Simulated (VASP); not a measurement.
These are PBEsol GGA, VASP's PBE PAW potentials (set 64) (plane waves; VASP) values and carry that method's errors.

Input for VASP

INCAR:
```
SYSTEM = TiP
PREC = Accurate; ENCUT = 400; LREAL = .False.
LASPH = .True.
EDIFF = 1E-6; NELM = 100; ALGO = Normal
LMAXMIX = 4
ISMEAR = 1; SIGMA = 0.1
GGA = PS
IBRION = 2; NSW = 60; ISIF = 3
EDIFFG = -0.01
LWAVE = .False.; LCHARG = .False.
```

POSCAR:
```
TiP
1
    0.0000000000     2.7447640647     2.7447640647
    2.7447640647    -0.0000000000     2.7447640647
    2.7447640647     2.7447640647    -0.0000000000
Ti P
1 1
Direct
  0.0000000000   0.0000000000   0.0000000000
  0.2500000000   0.2500000000   0.2500000000
```

**KPOINTS**
```
Automatic mesh
0
Gamma
10 10 10
0 0 0
```

POTCAR, in this order: Ti_sv P (PBE.64 set). Program: vasp_std.

Problem. Predict the energy per atom (σ→0) and band gap (on the k-mesh).

Solution. 
The energy per atom (σ→0) is -724.6 kJ/mol-atom and the band gap (on the k-mesh) is none (metal, semimetal or under 0.01 eV).

File OSZICAR:
```
...
DAV:   1    -0.150204523926E+02   -0.34068E-03   -0.64317E-03  1284   0.120E+00    0.158E-01
DAV:   2    -0.150201902401E+02    0.26215E-03   -0.25562E-03  1520   0.645E-01    0.480E-02
DAV:   3    -0.150201283164E+02    0.61924E-04   -0.32234E-04  1332   0.191E-01    0.171E-02
DAV:   4    -0.150201273163E+02    0.10001E-05   -0.60077E-05  1276   0.657E-02    0.983E-03
DAV:   5    -0.150201297060E+02   -0.23897E-05   -0.51256E-06  1372   0.191E-02    0.505E-03
DAV:   6    -0.150201310467E+02   -0.13407E-05   -0.72673E-06  1612   0.127E-02    0.303E-03
DAV:   7    -0.150201307731E+02    0.27360E-06   -0.32329E-07   644   0.677E-03
   3 F= -.15020131E+02 E0= -.15020261E+02  d E =-.508914E-04
```

The structure was generated: TiP was put into the zinc blende type (F-43m), which need not be its known phase. This run relaxes it. Symmetry was kept, so distortions that lower it aren't found. The start is the result of an earlier pass. The electron count is odd and the run is not spin-polarised, which forces a metal.
